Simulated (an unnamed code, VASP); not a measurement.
## Cross-check of MoS2 between VASP and the unnamed code

Wanted: the spread between two codes on one cell, functional and k mesh. The cell is taken from a series of runs on this material, whose earlier steps may have relaxed, scaled, displaced or heated it; both programs get it as it stands.

Main program and level: unnamed code; plane waves, with VASP 6.6.1 beside it; PBEsol.

## Step 1: The starting structure

The cell holds 3 atoms: 1 Mo and 2 S. Cell: a = 3.141 Å, b = 3.070 Å, c = 30.000 Å, α = 90.0°, β = 90.0°, γ = 120.8°. Vacuum lies along c.

## Step 2: unnamed code: zone-centre phonons, PBEsol, pair 1

The unnamed code runs on its PAW soft_1 files.

Second derivatives magnify differences that forces hide, and they need a tight electronic threshold.

Contents of input.yaml:

```yaml
crystal:
  lattice:
    - [3.1406000642, 0.0, 0.0]
    - [-1.5703000321, 2.6382442555, 0.0]
    - [0.0, 0.0, 30.0]
  atoms:
    - { symbol: Mo, position: [0.331999636, 0.6639992721, 0.3333333333] }
    - { symbol: S, position: [0.6673335154, 0.3346670307, 0.3858317814] }
    - { symbol: S, position: [0.6673335154, 0.3346670307, 0.2808348852] }
  periodic: [true, true, false]
kpoints:
  mp_grid: { grid: [12, 12, 1] }
hamiltonian:
  xc: pbesol
  pseudopotentials: { kind: paw, paw: { folder: soft_1 }, xc_functional: pbe }
scf:
  occupations: { method: fixed }
output:
  eigenvalues: true
phonons:
  method: dfpt
```

Started as:

```
> dft run input.yaml --threads 4 --pin off --max-ram 16384MiB --backend cpu --events-out ev --progress --plain --runs-dir out
```

Numbers of over 12 decimals in the logs are rounded to 6 here.

What it wrote:

```text
zone centre: on kpoints.mp_grid the ground state, and the responses unless they are solved on pairs of k-points, stand on 43 of the mesh's 144 k-points, reduced under 2 symmetry operations, with k and −k counted as one. Each operation leaves every solved displacement unchanged or reverses it
Engine: dft, x86_64-unknown-linux-gnu
Pseudopotentials: kind: paw
Pseudopotential: Mo, paw, valence charge 14, recommended cutoff 420 eV (normal), soft_1/Mo.paw
Pseudopotential: S, paw, valence charge 6, recommended cutoff 420 eV (normal), soft_1/S.paw
Functional definition: PBEsol
  exchange = pbesol_x
  correlation = pbesol_c
Crystal: 3 atoms, lattice volume = 248.570 Å³
Basis set: ecut = 420 eV, 4825 PW (Γ), exchange–correlation on 48×48×432 points (8 copies of the dense FFT grid, shifted against one another)
Bands: 17, of which v1, the nominal top of the filled ones, is band 13 counted from 1 (12 counted from 0)
Symmetry: 4 space group operations
k-points: 43 of 144 (irreducible under 2 space group operations, time reversal used)
Non-local potential: Mo, projectors of the file, l = 0: 3, l = 1: 2, l = 2: 2, l = 3: 1
Non-local potential: S, projectors of the file, l = 0: 2, l = 1: 2, l = 2: 1
PAW form: soft (Blöchl's): semilocal exchange-correlation on the pseudo side does not see the compensation charge
PAW frozen core: Mo, regenerated for the run's functional, and the local potential with it (the file was generated under x = pbe(κ = 0.804, μ = 0.219515), c = pbe(β = 0.066725))
PAW frozen core: S, regenerated for the run's functional, and the local potential with it (the file was generated under x = pbe(κ = 0.804, μ = 0.219515), c = pbe(β = 0.066725))
PAW one-centre angular grid: Mo, 590 points (default); XC on 64 Gauss nodes
PAW one-centre angular grid: S, 110 points (default); XC on 64 Gauss nodes
Initial density: superposition of atomic densities (neutral atoms: chi_scale 0, normalization atom)
Initial wavefunctions: pseudopotential atomic-orbital guess
Functional: x = pbesol(κ = 0.804, μ = 0.123457), c = pbesol(β = 0.046)
SCF iter   1: F=—  HF=-6671.499895 eV  |F-HF|=—  |Δ(HF+E_count)|=         —  Δρ=3.90e-2  dr2=5.31e0  ethr=3.10e-3  ⟨swp⟩=7.5  Hψ=5369  notcnv=0  defer=63
preconditioner: auto → none  [insulator: Δε(μ)=1.783 eV  Ē_g=9.092 eV  n_scr=16 (ndim 8)  ℏωp=10.0 eV  f_vac=0.758  ε∞_Penn≈2.2]
SCF iter   2: F=—  HF=-6672.208734 eV  |F-HF|=—  |Δ(HF+E_count)|=   7.09e-1  Δρ=4.75e-2  dr2=1.61e1  ethr=3.10e-3  ⟨swp⟩=5.6  Hψ=2927  notcnv=0  defer=79  recentre
SCF iter   3: F=—  HF=-6670.458663 eV  |F-HF|=—  |Δ(HF+E_count)|=    1.75e0  Δρ=2.07e-2  dr2=1.68e0  ethr=3.10e-3  ⟨swp⟩=5.8  Hψ=2692  notcnv=0  defer=72
SCF iter   4: F=—  HF=-6670.144627 eV  |F-HF|=—  |Δ(HF+E_count)|=   3.14e-1  Δρ=5.53e-3  dr2=3.38e-2  ethr=3.10e-3  ⟨swp⟩=4.2  Hψ=2079  notcnv=0  defer=73
SCF iter   5: F=—  HF=-6670.141390 eV  |F-HF|=—  |Δ(HF+E_count)|=   3.24e-3  Δρ=2.04e-3  dr2=1.80e-2  ethr=1.30e-4  ⟨swp⟩=4.0  Hψ=1852  notcnv=0  defer=84
SCF iter   6: F=—  HF=-6670.138169 eV  |F-HF|=—  |Δ(HF+E_count)|=   3.22e-3  Δρ=3.31e-4  dr2=2.05e-4  ethr=6.91e-5  ⟨swp⟩=3.6  Hψ=1446  notcnv=0  defer=84
SCF iter   7: F=—  HF=-6670.138105 eV  |F-HF|=—  |Δ(HF+E_count)|=   6.36e-5  Δρ=5.94e-5  dr2=1.60e-5  ethr=7.90e-7  ⟨swp⟩=3.8  Hψ=1853  notcnv=0  defer=84
SCF iter   8: F=—  HF=-6670.138105 eV  |F-HF|=—  |Δ(HF+E_count)|=   1.61e-7  Δρ=1.36e-5  dr2=3.26e-7  ethr=6.15e-8  ⟨swp⟩=3.3  Hψ=1372  notcnv=0  defer=84
SCF iter   9: F=—  HF=-6670.138098 eV  |F-HF|=—  |Δ(HF+E_count)|=   6.89e-6  Δρ=3.28e-6  dr2=2.04e-8  ethr=1.25e-9  ⟨swp⟩=4.0  Hψ=1860  notcnv=0  defer=82
SCF iter  10: F=—  HF=-6670.138098 eV  |F-HF|=—  |Δ(HF+E_count)|=   4.83e-9  Δρ=7.07e-7  dr2=1.10e-9  ethr=7.84e-11  ⟨swp⟩=3.2  Hψ=1515  notcnv=0  defer=81
SCF iter  11: F=-6670.138098 eV  HF=-6670.138098 eV  |F-HF|=1.55e-11  |Δ(HF+E_count)|=  2.16e-10  Δρ=1.06e-7  dr2=4.90e-11  ethr=1.00e-12  ⟨swp⟩=23.0  Hψ=9861  notcnv=0
SCF 1 converged in 11 iterations: F = -6670.138098 eV  dr2 = 4.90e-11
  greatest PAW one-centre occupation: 0.999 electrons in one spin orbital (limit 2), on the Mo atom at site 0 (counted from 0), in its partial waves of l = 0
DFPT response loops at Γ: preconditioner auto → none (the input reference at scf.mixing.eps_inf says where Resta's filter doesn't serve); β = 0.50; Broyden in place of MSR1
SCF converged after 11 iterations
Free energy (F): -6670.138098 eV
Harris-Foulkes:  -6670.138098 eV  (|F-HF|=1.55e-11)
Internal energy: -6670.138098 eV  (E = F + TS)
E sigma→0 (E₀):  -6670.138098 eV
Fermi energy:    -5.891338 eV
--- Per-component energies (eV) ---
  E_band       = -575.841956
  E_kinetic    = 636.717958
  E_local      = -46546.828776  (includes V_loc(G=0)·N_el)
  E_nonlocal   = 219.208707
  E_hartree    = 22840.624643
  E_xc         = -352.614948
  E_vxc        = -386.181020  (∫ρ·V_xc dr)
  E_paw        = -4338.753234  (= ΣΔE_a)
  E_vpaw       = -180.007407  (= ΣTr[D̂ρ^β])
  E_aug_tail   = 0.000041  (compensation charges beyond the density's cutoff)
  E_ewald      = 20871.174312
  E_core_change = 0.333199  (= ΣΔE_core)
  E_smearing   = -0.000000  (= −TS)
  E_closure    = 0.000000  (closes the sum)
  Σ components = -6670.138098   (vs F -6670.138098, Δ=0.00e0)
--- Band table (eV; the first three rows and the last of 43) ---
  k-point 0: bands = [... 9 lower, -7.9493, -7.3530, -7.1340, -6.1823, -2.9761, -2.8046, -2.8020, -2.5158]
  k-point 1: bands = [... 9 lower, -8.3069, -7.5527, -6.9510, -6.1979, -2.9976, -2.9442, -2.8654, -2.7708]
  k-point 2: bands = [... 9 lower, -8.1362, -8.0143, -6.9528, -6.3379, -3.4697, -3.2515, -3.1328, -2.3220]
  k-point 42: bands = [... 9 lower, -9.3071, -9.0365, -7.6641, -6.3141, -3.6265, -2.9105, -2.7589, -0.9691]
--- Phonons (Γ-DFPT): 6 representative perturbations + reference, on 43 of 144 k-points (Σ response iterations 28) ---
  k mesh reduced under 2 symmetry operations, with k and −k counted as one. Each operation leaves every solved displacement unchanged or reverses it
  ASR residual: 2.077e-4 → 0.000e0 eV/Å²; symmetrization residual: 5.903e-6 eV/Å²
  ASR residual per site (eV/Å²): 2.08e-4 2.93e-5 2.93e-5
  Γ frequencies (cm⁻¹): 0.00 0.00 0.00 287.20 290.59 388.73 393.98 410.81 478.17
  non-analytic LO–TO correction: not included (Born effective charges unavailable; polar crystals: no LO–TO splitting at Γ)
```

Run time: 27 s. Hardware: 4 threads of Intel Xeon Platinum 8488C (Sapphire Rapids), shared host; peak memory 1.1 GiB.

(Continued in part 2 of 3.)

[Lines on the potential files, build, host, timing and source positions are cut from VASP's logs without a mark.]

[Logs are printed without paths, hosts, clocks, repeated set-up lines and the standing remarks that a program may print on its own settings, such as how far it seeks lower states.]

[Hosts, paths, dates, database ids (printed as entryN), source tags and the programs' standing remarks are cut or masked in the printed files.]

[VASP runs that did not converge can be left out without a line of their own.]
